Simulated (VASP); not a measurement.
# InFe (Fm-3m) in VASP: single point with PBEsol

Aim: the single point of InFe with PBEsol.

Program: VASP 6.6.1. These are calculated values, not measurements. Logs are shortened: lines on timing, memory, paths and dates and some standing lists are left out, and cuts for length are marked.

## Step 1: The structure

It takes space group Fm-3m (No. 225, cubic). The conventional cell has a = 4.695 Å, b = 4.695 Å, c = 4.695 Å, α = 90.00°, β = 90.00°, γ = 90.00°. In (site symmetry m-3m) has 6 Fe at 2.35 Å as nearest neighbours. Around Fe (site symmetry m-3m) lie 6 In at 2.35 Å.

The cell was built by a generator and needn't be a form met in nature.

## Step 2: Single point, PBEsol

INCAR reads:

```
SYSTEM = InFe
  PREC = Accurate
  ENCUT = 520
  EDIFF = 1E-7
  ISMEAR = -1
  SIGMA = 0.0928
  LREAL = .FALSE.
  LASPH = .TRUE.
  NELM = 80
  ALGO = Normal
  ISIF = 2
  LWAVE = .FALSE.
  LCHARG = .TRUE.
  GGA = PS
  LELF = .TRUE.
  LVHAR = .TRUE.
  NBANDS = 18
```

KPOINTS reads:

```
regular mesh
0
G
  12 12 12
  0 0 0
```

POSCAR reads:

```
InFe
1.0
    0.0000000000      2.3474740000      2.3474740000
    2.3474740000      0.0000000000      2.3474740000
    2.3474740000      2.3474740000      0.0000000000
In Fe
1 1
Direct
    0.5000000000      0.5000000000      0.5000000000
    0.0000000000      0.0000000000      0.0000000000
```

Potentials or basis: VASP PAW PBE potentials, release 64 (In_d, Fe).

The run is started by

```
$ cat potpaw_PBE.64/In_d/POTCAR potpaw_PBE.64/Fe/POTCAR > POTCAR
$ mpirun -np 1 vasp_std > vasp.out
```

OUTCAR:

```text
SYSTEM = InFe
   PREC = Accurate
   ENCUT = 520
   EDIFF = 1E-7
   ISMEAR = -1
   LREAL = .FALSE.
   LASPH = .TRUE.
   NELM = 80
   ISIF = 2
   GGA = PS

 ion  position               nearest neighbor table
   1  0.500  0.500  0.500-   2 2.35   2 2.35   2 2.35   2 2.35   2 2.35   2 2.35
   2  0.000  0.000  0.000-   1 2.35   1 2.35   1 2.35   1 2.35   1 2.35   1 2.35

  LATTYP: Found a face centered cubic cell.
 ALAT       =     4.6949480000

  Lattice vectors:

 A1 = (   0.0000000000,   2.3474740000,   2.3474740000)
 A2 = (   2.3474740000,   0.0000000000,   2.3474740000)
 A3 = (   2.3474740000,   2.3474740000,   0.0000000000)

Analysis of symmetry for initial positions (statically):
=====================================================================
 Subroutine PRICEL returns:
 Original cell was already a primitive cell.

 Routine SETGRP: Setting up the symmetry group for a
 face centered cubic supercell.

 Subroutine GETGRP returns: Found 48 space group operations
 (whereof 48 operations were pure point group operations)
 out of a pool of 48 trial point group operations.

The static configuration has the point symmetry O_h .

Analysis of symmetry for dynamics (positions and initial velocities):
=====================================================================
 Subroutine PRICEL returns:
 Original cell was already a primitive cell.

 Routine SETGRP: Setting up the symmetry group for a
 face centered cubic supercell.

 Subroutine GETGRP returns: Found 48 space group operations
 (whereof 48 operations were pure point group operations)
 out of a pool of 48 trial point group operations.

The dynamic configuration has the point symmetry O_h .

 Subroutine INISYM returns: Found 48 space group operations
 (whereof 48 operations are pure point group operations),
 and found     1 'primitive' translations

----------------------------------------------------------------------------------------

                                     Primitive cell

  volume of cell :      25.8721

  direct lattice vectors                    reciprocal lattice vectors
     0.000000000  2.347474000  2.347474000    -0.212994904  0.212994904  0.212994904
     2.347474000  0.000000000  2.347474000     0.212994904 -0.212994904  0.212994904
     2.347474000  2.347474000  0.000000000     0.212994904  0.212994904 -0.212994904

  length of vectors
     3.319829568  3.319829568  3.319829568     0.368917996  0.368917996  0.368917996

  position of ions in fractional coordinates (direct lattice)
     0.500000000  0.500000000  0.500000000
     0.000000000  0.000000000  0.000000000

  ion indices of the primitive-cell ions
   primitive index   ion index
                 1           1
                 2           2

----------------------------------------------------------------------------------------

 KPOINTS: regular mesh

Automatic generation of k-mesh.
 Grid dimensions read from file:
 generate k-points for:   12   12   12

 Generating k-lattice:

  Cartesian coordinates                     Fractional coordinates (reciprocal lattice)
    -0.017749575  0.017749575  0.017749575     0.083333333  0.000000000  0.000000000
     0.017749575 -0.017749575  0.017749575     0.000000000  0.083333333  0.000000000
     0.017749575  0.017749575 -0.017749575     0.000000000  0.000000000  0.083333333

  Length of vectors
     0.030743166  0.030743166  0.030743166

  Shift w.r.t. Gamma in fractional coordinates (k-lattice)
     0.000000000  0.000000000  0.000000000

 Subroutine IBZKPT returns following result:
 ===========================================

 Found     72 irreducible k-points:

 Following reciprocal coordinates:
            Coordinates               Weight
  0.000000  0.000000  0.000000      1.000000
  0.083333  0.000000  0.000000      8.000000
  0.166667  0.000000  0.000000      8.000000
  0.250000  0.000000  0.000000      8.000000
  0.333333  0.000000  0.000000      8.000000
  0.416667  0.000000  0.000000      8.000000
[... 16 lines left out ...]
  0.500000  0.166667  0.000000     24.000000
 -0.416667  0.166667  0.000000     24.000000
 [... further k-points ...]
   k-points           NKPTS =     72   k-points in BZ     NKDIM =     72   number of bands    NBANDS=     18
   number of dos      NEDOS =    301   number of ions     NIONS =      2
   total plane-waves  NPLWV =  21952
   dimension x,y,z NGX =    28 NGY =   28 NGZ =   28
   dimension x,y,z NGXF=    56 NGYF=   56 NGZF=   56
   ions per type =               1   1
   NGX,Y,Z   is equivalent  to a cutoff of  14.02, 14.02, 14.02 a.u.
   NGXF,Y,Z  is equivalent  to a cutoff of  28.04, 28.04, 28.04 a.u.
 SYSTEM =  InFe
   PREC   = accura    normal or accurate (medium, high low for compatibility)
   ISTART =      0    job   : 0-new  1-cont  2-samecut
   ICHARG =      2    charge: 1-file 2-atom 10-const
   ISPIN  =      1    spin polarized calculation?
   LNONCOLLINEAR =      F non collinear calculations
   LSORBIT =      F    spin-orbit coupling
   LASPH  =      T    aspherical Exc in radial PAW
   ENCUT  =  520.0 eV  38.22 Ry    6.18 a.u.   6.17  6.17  6.17*2*pi/ulx,y,z
   NELM   =     80;   NELMIN=  2; NELMDL= -5     # of ELM steps
   EDIFF  = 0.1E-06   stopping-criterion for ELM
   LREAL  =      F    real-space projection
   EDIFFG = 0.1E-05   stopping-criterion for IOM
   NSW    =      0    number of steps for IOM
   IBRION =     -1    ionic relax: 0-MD 1-quasi-New 2-CG
   NFREE  =      0    steps in history (QN), initial steepest desc. (CG)
   ISIF   =      2    stress and relaxation
   ISYM   =      2    0-nonsym 1-usesym 2-fastsym
   POTIM  = 0.5000    time-step for ionic-motion
   TEBEG  =    0.0;   TEEND  =   0.0 temperature during run
   PSTRESS=    0.0 pullay stress
   NELECT =      21.0000    total number of electrons
   NUPDOWN=      -1.0000    fix difference up-down
   EMIN   =  10.00;   EMAX   =-10.00  energy-range for DOS
   EFERMI =   0.00;   METHOD = LEGACY
   ISMEAR =    -1;   SIGMA  =   0.09  broadening in eV -4-tet -1-fermi 0-gaus
   EFERMI_NEDOS =   21; number of points for ismear=-14 and -15
   IALGO  =     38    algorithm
   IMIX   =      4    mixing-type and parameters
     AMIX     =   0.40;   BMIX     =  1.00
     AMIX_MAG =   1.60;   BMIX_MAG =  1.00
  volume/ion in A,a.u.               =      12.94        87.30
  Fermi-wavevector in a.u.,A,eV,Ry     =   1.527111  2.885820 31.729692  2.332067
  Thomas-Fermi vector in A             =   2.635052
   LORBIT       =      0    0 simple, 1 ext, 2 COOP (PROOUT), +10 PAW based schemes
   GGA     = PS    functional components
   LHFCALC =     F    Hartree Fock is set to
   AEXX    =    0.0000 exact exchange contribution
   IVDW    =     0    specifies the selected vdW correction
   LEPSILON=     F    determine dielectric tensor
   LRPA    =     F    only Hartree local field effects (RPA)
 non-spin polarized calculation
  energy-cutoff  :      520.00
  volume of cell :       25.87
 maximum number of plane-waves:       725
 NGX is ok and might be reduce to    28
   NGX = 13   NGY = 13   NGZ = 13

 number of electron      21.0000002 magnetization

 Free energy of the ion-electron system (eV)
  ---------------------------------------------------
  ext. energy  EPLUGINS =         0.00000000
  ---------------------------------------------------
  free energy    TOTEN  =        -8.91850036 eV

  energy without entropy =       -8.79999317  energy(sigma->0) =       -8.85924676

 E-fermi :  10.9434     XC(G=0): -13.3285

 val. band max:       10.9433762478   @ k =  -0.3333   0.5000   0.1667
 cond. band min:      10.9444665082   @ k =  -0.3333   0.3333   0.0000
 fundamental gap:      0.0010902603
 Fermi energy:        10.9434132889

 k-point     1 :       0.0000    0.0000    0.0000
  band No.  band energies     occupation
      1      -3.7681      2.00000
      2      -3.7681      2.00000
      3      -3.5975      2.00000
      4      -3.5975      2.00000
      5      -3.5975      2.00000
      6      -0.4316      2.00000
[... 10 lines left out ...]
     17      26.1791      0.00000
     18      26.1791      0.00000

 k-point     2 :       0.0833    0.0000    0.0000
  band No.  band energies     occupation
      1      -3.7531      2.00000
      2      -3.7531      2.00000
      3      -3.5961      2.00000
      4      -3.5754      2.00000
      5      -3.5754      2.00000
      6      -0.2700      2.00000
[... 10 lines left out ...]
     17      26.3265      0.00000
     18      26.4789      0.00000

 k-point     3 :       0.1667    0.0000    0.0000
  band No.  band energies     occupation
      1      -3.7184      2.00000
      2      -3.7184      2.00000
      3      -3.5951      2.00000
      4      -3.5075      2.00000
      5      -3.5075      2.00000
      6       0.2173      2.00000
[... 10 lines left out ...]
     17      25.3883      0.00000
     18      25.6644      0.00000

 k-point     4 :       0.2500    0.0000    0.0000
  band No.  band energies     occupation
      1      -3.6808      2.00000
      2      -3.6808      2.00000
      3      -3.5987      2.00000
      4      -3.4015      2.00000
      5      -3.4015      2.00000
      6       1.0298      2.00000
[... 10 lines left out ...]
     17      24.2555      0.00000
     18      24.8808      0.00000

 k-point     5 :       0.3333    0.0000    0.0000
  band No.  band energies     occupation
      1      -3.6487      2.00000
      2      -3.6487      2.00000
      3      -3.6059      2.00000
      4      -3.2854      2.00000
      5      -3.2854      2.00000
      6       2.1520      2.00000
[... 10 lines left out ...]
     17      23.2134      0.00000
     18      24.3274      0.00000

 k-point     6 :       0.4167    0.0000    0.0000
  band No.  band energies     occupation
      1      -3.6270      2.00000
      2      -3.6270      2.00000
      3      -3.6127      2.00000
      4      -3.1957      2.00000
      5      -3.1957      2.00000
      6       3.5464      2.00000
[... 10 lines left out ...]
     17      22.3842      0.00000
     18      24.0490      0.00000

 k-point     7 :       0.5000    0.0000    0.0000
  band No.  band energies     occupation
      1      -3.6193      2.00000
      2      -3.6193      2.00000
      3      -3.6154      2.00000
      4      -3.1619      2.00000
      5      -3.1619      2.00000
      6       5.0599      2.00000
[... 10 lines left out ...]
     17      22.4429      0.00000
     18      23.9761      0.00000

 k-point     8 :       0.0833    0.0833    0.0000
  band No.  band energies     occupation
      1      -3.7534      2.00000
      2      -3.7440      2.00000
      3      -3.6192      2.00000
      4      -3.5573      2.00000
      5      -3.5573      2.00000
      6      -0.2156      2.00000
[... 10 lines left out ...]
     17      26.6197      0.00000
     18      26.8800      0.00000
[... 229 lines left out ...]
     17      27.8971      0.00000
     18      28.0352      0.00000

 k-point    20 :       0.2500    0.1667    0.0000
  band No.  band energies     occupation
      1      -3.7046      2.00000
      2      -3.6882      2.00000
      3      -3.6834      2.00000
      4      -3.3860      2.00000
      5      -3.3681      2.00000
      6       1.0311      2.00000
[... 10 lines left out ...]
     17      27.9239      0.00000
     18      27.9294      0.00000

 k-point    21 :       0.3333    0.1667    0.0000
  band No.  band energies     occupation
      1      -3.7086      2.00000
      2      -3.6516      2.00000
      3      -3.6482      2.00000
      4      -3.3356      2.00000
      5      -3.2717      2.00000
      6       1.9333      2.00000
[... 10 lines left out ...]
     17      27.0853      0.00000
     18      27.2646      0.00000

 k-point    22 :       0.4167    0.1667    0.0000
  band No.  band energies     occupation
      1      -3.7037      2.00000
      2      -3.6122      2.00000
      3      -3.6039      2.00000
      4      -3.3006      2.00000
      5      -3.1913      2.00000
      6       3.1110      2.00000
[... 10 lines left out ...]
     17      26.2504      0.00000
     18      26.5161      0.00000

 k-point    23 :       0.5000    0.1667    0.0000
  band No.  band energies     occupation
      1      -3.6971      2.00000
      2      -3.5807      2.00000
      3      -3.5642      2.00000
      4      -3.2781      2.00000
      5      -3.1549      2.00000
      6       4.4952      2.00000
[... 10 lines left out ...]
     17      25.8374      0.00000
     18      27.2633      0.00000

 k-point    24 :      -0.4167    0.1667    0.0000
  band No.  band energies     occupation
      1      -3.6952      2.00000
      2      -3.5597      2.00000
      3      -3.5432      2.00000
      4      -3.2706      2.00000
      5      -3.1769      2.00000
      6       5.0344      2.00000
[... 10 lines left out ...]
     17      25.2747      0.00000
     18      28.1785      0.00000

 [... further k-points ...]
[... 5 lines left out ...]
  --------------------------------------------------------------------------------------
  -------------------------------------------------------------------------------------
  Total        9.5439823      9.5439823      9.5439823      0.0000000      0.0000000      0.0000000
  in kB      591.0277075    591.0277075    591.0277075      0.0000000      0.0000000      0.0000000
  external PRESSURE =     591.0277075 kB  Pullay stress =       0.0000000 kB

 VOLUME and BASIS-vectors are now :
 -----------------------------------------------------------------------------
  energy-cutoff  :      520.00
  volume of cell :       25.87
      direct lattice vectors                 reciprocal lattice vectors
     0.000000000  2.347474000  2.347474000    -0.212994904  0.212994904  0.212994904
     2.347474000  0.000000000  2.347474000     0.212994904 -0.212994904  0.212994904
     2.347474000  2.347474000  0.000000000     0.212994904  0.212994904 -0.212994904

 POSITION                                       TOTAL-FORCE (eV/Angst)
 -----------------------------------------------------------------------------------
      2.34747      2.34747      2.34747        -0.000000     -0.000000     -0.000000
      0.00000      0.00000      0.00000         0.000000      0.000000      0.000000
 -----------------------------------------------------------------------------------
    total drift:                                0.000000      0.000000      0.000000

  FREE ENERGIE OF THE ION-ELECTRON SYSTEM (eV)
  ---------------------------------------------------
  free  energy   TOTEN  =        -8.9185003568 eV

  energy  without entropy=       -8.7999931708  energy(sigma->0) =       -8.85924676
```

Wall time 47 s (1 thread of Intel Xeon Platinum 8488C (Sapphire Rapids), shared host); peak memory 0.17 GiB.

Results:

```yaml
Free_energy: -8.9185 eV
Pressure: 59.1 GPa
Band_gap_on_the_k_mesh: none (metal or under the smearing width)
```

Caveat: the pressure on the cell as given is tens of GPa; the PAW data sets were made with another functional, which shifts forces and pressure a little.
